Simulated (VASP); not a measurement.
Output of a VASP run:

### OSZICAR
```
       N       E                     dE             d eps       ncg     rms          rms(c)
DAV:   1     0.982320677823E+02    0.98232E+02   -0.77911E+03   528   0.101E+03
DAV:   2    -0.140195394976E+01   -0.99634E+02   -0.96154E+02   600   0.266E+02
DAV:   3    -0.483521157881E+01   -0.34333E+01   -0.34258E+01   620   0.506E+01
DAV:   4    -0.484924074483E+01   -0.14029E-01   -0.14028E-01   575   0.334E+00
DAV:   5    -0.484931349037E+01   -0.72746E-04   -0.72745E-04   595   0.222E-01    0.116E+01
DAV:   6    -0.453159807600E+01    0.31772E+00   -0.64553E-01   641   0.133E+01    0.837E+00
DAV:   7    -0.451333546114E+01    0.18263E-01   -0.19153E-01   560   0.386E+00    0.296E+00
DAV:   8    -0.451017167366E+01    0.31638E-02   -0.30050E-02   555   0.263E+00    0.278E-01
DAV:   9    -0.450983828603E+01    0.33339E-03   -0.26741E-03   575   0.852E-01    0.991E-02
DAV:  10    -0.450982784527E+01    0.10441E-04   -0.14688E-04   550   0.147E-01    0.281E-02
DAV:  11    -0.450983557896E+01   -0.77337E-05   -0.53698E-05   555   0.105E-01    0.174E-02
DAV:  12    -0.450983188448E+01    0.36945E-05   -0.18036E-05   580   0.718E-02    0.392E-03
DAV:  13    -0.450983205248E+01   -0.16800E-06   -0.16279E-06   394   0.906E-03
   1 F= -.45098321E+01 E0= -.45097196E+01  d E =-.450983E+01
       N       E                     dE             d eps       ncg     rms          rms(c)
DAV:   1    -0.147258168908E+02   -0.10216E+02   -0.23445E+02   530   0.205E+02    0.531E+01
DAV:   2    -0.636211754819E+01    0.83637E+01   -0.20381E+01   520   0.669E+01    0.190E+01
DAV:   3    -0.515331520269E+01    0.12088E+01   -0.17646E+00   540   0.143E+01    0.177E+01
DAV:   4    -0.470383362475E+01    0.44948E+00   -0.85003E-01   525   0.886E+00    0.568E+00
DAV:   5    -0.469174551063E+01    0.12088E-01   -0.35428E-02   540   0.178E+00    0.891E-01
DAV:   6    -0.469206040025E+01   -0.31489E-03   -0.22780E-03   585   0.470E-01    0.149E-01
DAV:   7    -0.469249298849E+01   -0.43259E-03   -0.65598E-04   600   0.269E-01    0.171E-01
DAV:   8    -0.469251724668E+01   -0.24258E-04   -0.45670E-05   585   0.658E-02    0.381E-02
DAV:   9    -0.469252729917E+01   -0.10052E-04   -0.11119E-05   580   0.312E-02    0.123E-02
DAV:  10    -0.469252798800E+01   -0.68883E-06   -0.19257E-06   483   0.145E-02
   2 F= -.46925280E+01 E0= -.46924155E+01  d E =-.182696E+00
       N       E                     dE             d eps       ncg     rms          rms(c)
DAV:   1    -0.688389076287E+01   -0.21914E+01   -0.40634E+01   540   0.769E+01    0.888E+00
DAV:   2    -0.495230723574E+01    0.19316E+01   -0.55116E+00   540   0.355E+01    0.245E+00
DAV:   3    -0.481008423718E+01    0.14222E+00   -0.54779E-01   525   0.672E+00    0.228E+00
DAV:   4    -0.479918962613E+01    0.10895E-01   -0.25712E-02   550   0.150E+00    0.874E-01
DAV:   5    -0.479786700095E+01    0.13226E-02   -0.29139E-03   610   0.730E-01    0.459E-01
DAV:   6    -0.479799984002E+01   -0.13284E-03   -0.12347E-03   570   0.356E-01    0.462E-02
DAV:   7    -0.479802021498E+01   -0.20375E-04   -0.10241E-04   610   0.131E-01    0.342E-02
DAV:   8    -0.479802631865E+01   -0.61037E-05   -0.13025E-05   560   0.314E-02    0.613E-03
DAV:   9    -0.479802647624E+01   -0.15759E-06   -0.14925E-06   400   0.149E-02
   3 F= -.47980265E+01 E0= -.47979140E+01  d E =-.288194E+00
```

**OUTCAR**
```
------------------------ aborting loop because EDIFF is reached ----------------------------------------
  FORCE on cell =-STRESS in cart. coord.  units (eV):
  Direction    XX          YY          ZZ          XY          YZ          ZX
  --------------------------------------------------------------------------------------
  Total       -0.0050736     -0.0050736     -0.0050736     -0.0000000      0.0000000     -0.0000000
  in kB       -0.1406141     -0.1406141     -0.1406141     -0.0000000      0.0000000     -0.0000000
  external PRESSURE =      -0.1406141 kB  Pullay stress =       0.0000000 kB
  volume of cell :       57.81
      direct lattice vectors                 reciprocal lattice vectors
    -0.000000000  3.068936349  3.068936349    -0.162922897  0.162922897  0.162922897
     3.068936349  0.000000000  3.068936349     0.162922897 -0.162922897  0.162922897
     3.068936349  3.068936349  0.000000000     0.162922897  0.162922897 -0.162922897
  FREE ENERGIE OF THE ION-ELECTRON SYSTEM (eV)
  ---------------------------------------------------
  free  energy   TOTEN  =        -4.7980264762 eV

  energy  without entropy=       -4.7978016040  energy(sigma->0) =       -4.79791404

 reached required accuracy - stopping structural energy minimisation
```
(Selected blocks of OUTCAR.)

POSCAR:
```
HgSe
1
    0.0000000000     2.9098450000     2.9098450000
    2.9098450000     0.0000000000     2.9098450000
    2.9098450000     2.9098450000     0.0000000000
Hg Se
1 1
Direct
  0.0000000000   0.0000000000   0.0000000000
  0.2500000000   0.2500000000   0.2500000000
```

Task: Reconstruct the remaining input files.

Result: This is not unique; one that fits is the input of the run itself, PBEsol GGA, plane waves, VASP's PBE PAW potentials (set 64).

File KPOINTS:
```
kpoints
0
gamma
  7 7 7
```

INCAR:
```
SYSTEM = HgSe
PREC = Accurate; ENCUT = 400; LREAL = .FALSE.
LASPH = .TRUE.
EDIFF = 1E-6; NELM = 100; ALGO = Normal
LMAXMIX = 6
ISMEAR = 0; SIGMA = 0.05
GGA = PS
IBRION = 2; NSW = 60; ISIF = 3
EDIFFG = -0.01
LWAVE = .FALSE.; LCHARG = .FALSE.
```

POTCAR, in this order: Hg Se (PBE.64 set). Program: vasp_std.

Energy and stress use the plane-wave basis of the starting cell.

The structure was generated: HgSe was put into the zinc blende type (F-43m), which need not be its known phase. This run relaxes it. Symmetry was kept, so distortions that lower it aren't found.
